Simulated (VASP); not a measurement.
# Ti: nudged elastic band

Ti, defect, 15 atoms in the cell. PBE, nudged elastic band; PAW potentials Ti_sv (PBE set).

Path: a Ti atom hops into a neighbouring Ti vacancy; Moving images: 3; Length of the hop (Å): 2.894.

## Input

INCAR.step1:
```
PREC = Normal ; ENCUT = 300
EDIFF = 1E-6 ; ISMEAR = 1
SIGMA = 0.1 ; LREAL = F
LASPH = T ; NELM = 100
ALGO = Normal ; LWAVE = F
LCHARG = F ; IBRION = 2
NSW = 100 ; ISIF = 2
EDIFFG = -0.02 ; POTIM = 0.5
KPAR = 6
```

INCAR.step3:
```
PREC = Normal ; ENCUT = 300
EDIFF = 1E-6 ; ISMEAR = 1
SIGMA = 0.1 ; LREAL = F
LASPH = T ; NELM = 100
ALGO = Normal ; LWAVE = F
LCHARG = F ; IBRION = 1
POTIM = 0.3 ; NSW = 100
EDIFFG = -0.05 ; SPRING = -5
IMAGES = 3 ; KPAR = 2
```

KPOINTS:
```
k-points
0
Gamma
  4 4 2
```

00/POSCAR:
```
Ti
1.0
    5.9000000000      0.0000000000      0.0000000000
   -2.9500000000      5.1095498824      0.0000000000
    0.0000000000      0.0000000000      9.3600000000
Ti
15
Direct
    0.3333333334      0.1666666666      0.8750000000
    0.3499728914      0.6749864456      0.3750000000
    0.3286813935      0.6643406966      0.8750000000
    0.8250135544      0.1500271086      0.3750000000
    0.8356593034      0.1713186065      0.8750000000
    0.8250135543      0.6749864456      0.3750000000
    0.8356593033      0.6643406966      0.8750000000
    0.1674201853      0.3325798147      0.1282019801
    0.1674201853      0.3325798147      0.6217980199
    0.1674201853      0.8348403707      0.1282019801
    0.1674201853      0.8348403707      0.6217980199
    0.6651596292      0.3325798147      0.1282019801
    0.6651596292      0.3325798147      0.6217980199
    0.6666666666      0.8333333333      0.1223877669
    0.6666666666      0.8333333333      0.6276122331
```

01/POSCAR:
```
Ti
1.0
    5.9000000000      0.0000000000      0.0000000000
   -2.9500000000      5.1095498824      0.0000000000
    0.0000000000      0.0000000000      9.3600000000
Ti
15
Direct
    0.3304349961      0.1695649600      0.8712446169
    0.3435469226      0.6776863866      0.3710238042
    0.3268637087      0.6674363288      0.8714958177
    0.8223145367      0.1564530795      0.3710231122
    0.8325636693      0.1731360972      0.8714960384
    0.8243965771      0.6756625391      0.3715162484
    0.8322507077      0.6677662999      0.8700032755
    0.2056732640      0.2940644500      0.1850166129
    0.1643745505      0.3356254009      0.6184589402
    0.1597697493      0.8324068767      0.1227676250
    0.1655485582      0.8378786145      0.6183802848
    0.6675942199      0.3402299170      0.1227674250
    0.6621213627      0.3344513483      0.6183803417
    0.6659741430      0.8342030812      0.1186838503
    0.6632397006      0.8367679532      0.6227420069
```

02/POSCAR:
```
Ti
1.0
    5.9000000000      0.0000000000      0.0000000000
   -2.9500000000      5.1095498824      0.0000000000
    0.0000000000      0.0000000000      9.3600000000
Ti
15
Direct
    0.3274636462      0.1725362553      0.8680217196
    0.3367109068      0.6800111593      0.3663055176
    0.3251191386      0.6703376118      0.8682115092
    0.8199908679      0.1632889312      0.3663047086
    0.8296623494      0.1748806648      0.8682116710
    0.8238075943      0.6763441150      0.3681546097
    0.8289525965      0.6710636595      0.8652658645
    0.2442742817      0.2553867251      0.2416646665
    0.1614242539      0.3385756468      0.6153137525
    0.1521755303      0.8310998624      0.1170267917
    0.1637896464      0.8407912922      0.6151235052
    0.6689021648      0.3478243077      0.1170259828
    0.6592086685      0.3362101565      0.6151236669
    0.6652339161      0.8349177959      0.1151771144
    0.6599511050      0.8400651495      0.6180689199
```

03/POSCAR:
```
Ti
1.0
    5.9000000000      0.0000000000      0.0000000000
   -2.9500000000      5.1095498824      0.0000000000
    0.0000000000      0.0000000000      9.3600000000
Ti
15
Direct
    0.3245131973      0.1754867542      0.8648771967
    0.3291170545      0.6787030469      0.3605631157
    0.3233409583      0.6732312862      0.8649558042
    0.8212980498      0.1708826119      0.3605629156
    0.8267686911      0.1766589482      0.8649558611
    0.8230924133      0.6770848126      0.3646470897
    0.8256560230      0.6743516313      0.8605937114
    0.2829519931      0.2167857202      0.2983129452
    0.1584534826      0.3415464731      0.6120896549
    0.1453391253      0.8334236979      0.1123092778
    0.1620295544      0.8436766010      0.6118382502
    0.6665772253      0.3546608768      0.1123085858
    0.6563233969      0.3379702515      0.6118384709
    0.6645527022      0.8355064152      0.1118162647
    0.6566527991      0.8433642059      0.6133308561
```

04/POSCAR:
```
Ti
1.0
    5.9000000000      0.0000000000      0.0000000000
   -2.9500000000      5.1095498824      0.0000000000
    0.0000000000      0.0000000000      9.3600000000
Ti
15
Direct
    0.3214672381      0.1785327619      0.8615390871
    0.3214672381      0.6762678094      0.3551275795
    0.3214672381      0.6762678094      0.8615390871
    0.8237321906      0.1785327619      0.3551275795
    0.8237321906      0.1785327619      0.8615390871
    0.8222222222      0.6777777777      0.3609423529
    0.8222222222      0.6777777777      0.8557243137
    0.3214672381      0.1785327619      0.3551275795
    0.1555555555      0.3444444445      0.6083333333
    0.1389125851      0.8361229592      0.1083333333
    0.1602139067      0.8467736200      0.6083333333
    0.6638770407      0.3610874149      0.1083333333
    0.6532263799      0.3397860933      0.6083333333
    0.6638770407      0.8361229592      0.1083333333
    0.6532263799      0.8467736200      0.6083333333
```

POSCAR.step1:
```
Ti
1.0
    5.9000000000      0.0000000000      0.0000000000
   -2.9500000000      5.1095498824      0.0000000000
    0.0000000000      0.0000000000      9.3600000000
Ti
15
Direct
    0.3333333334      0.1666666666      0.8750000000
    0.3333333334      0.6666666666      0.3750000000
    0.3333333334      0.6666666666      0.8750000000
    0.8333333334      0.1666666666      0.3750000000
    0.8333333334      0.1666666666      0.8750000000
    0.8333333333      0.6666666666      0.3750000000
    0.8333333333      0.6666666666      0.8750000000
    0.1666666666      0.3333333334      0.1250000000
    0.1666666666      0.3333333334      0.6250000000
    0.1666666666      0.8333333333      0.1250000000
    0.1666666666      0.8333333333      0.6250000000
    0.6666666666      0.3333333334      0.1250000000
    0.6666666666      0.3333333334      0.6250000000
    0.6666666666      0.8333333333      0.1250000000
    0.6666666666      0.8333333333      0.6250000000
```

POSCAR.step2:
```
Ti
1.0
    5.9000000000      0.0000000000      0.0000000000
   -2.9500000000      5.1095498824      0.0000000000
    0.0000000000      0.0000000000      9.3600000000
Ti
15
Direct
    0.3333333334      0.1666666666      0.8750000000
    0.3333333334      0.6666666666      0.3750000000
    0.3333333334      0.6666666666      0.8750000000
    0.8333333334      0.1666666666      0.3750000000
    0.8333333334      0.1666666666      0.8750000000
    0.8333333333      0.6666666666      0.3750000000
    0.8333333333      0.6666666666      0.8750000000
    0.3333333334      0.1666666666      0.3750000000
    0.1666666666      0.3333333334      0.6250000000
    0.1666666666      0.8333333333      0.1250000000
    0.1666666666      0.8333333333      0.6250000000
    0.6666666666      0.3333333334      0.1250000000
    0.6666666666      0.3333333334      0.6250000000
    0.6666666666      0.8333333333      0.1250000000
    0.6666666666      0.8333333333      0.6250000000
```

Commands (each step's output is kept before the next begins):
```
cat potpaw_PBE.64/Ti_sv/POTCAR > POTCAR
cp INCAR.step1 INCAR
cp POSCAR.step1 POSCAR
mpirun -np 6 vasp_std > vasp.out
cp POSCAR.step2 POSCAR
mpirun -np 6 vasp_std > vasp.out
# 00 and 04 hold the relaxed ends; the images between are interpolated (pair-distance (IDPP))
cp INCAR.step3 INCAR
mpirun -np 6 vasp_std > vasp.out
```

## Result

- Barrier (eV): 0.559
- Barrier of the reverse step (eV): 0.559
- Energy of the second end over the first (eV): 0.000
- Top of the path (share of its length): 0.50
- Length of the path (Å): 3.08
- Steps of the band: 10
- Ionic steps, all stages: 28
- Electronic steps, all stages: 605

Energy along the relaxed band:

| Image | Distance along the path (Å) | Energy above the first end (eV) | Slope along the path (eV/Å) | Largest force across the path (eV/Å) |
|---|---|---|---|---|
| 0 | 0.000 | 0.000 | relaxed end |  |
| 1 | 0.772 | 0.303 | 0.532 | 0.047 |
| 2 | 1.542 | 0.559 | -0.002 | 0.031 |
| 3 | 2.312 | 0.303 | -0.532 | 0.049 |
| 4 | 3.084 | -0.000 | relaxed end |  |

The cell is Ti (16 atoms) with one Ti atom missing.

The two ends have the same energy within 0.01 eV.

Limits: the cell holds 15 atoms, so the vacancy or interstitial meets its own images and the barrier isn't that of a lone defect.

VASP 6.6.1 took 1308 s on 6 cores (Intel Xeon Platinum 8488C (Sapphire Rapids)), a shared host.
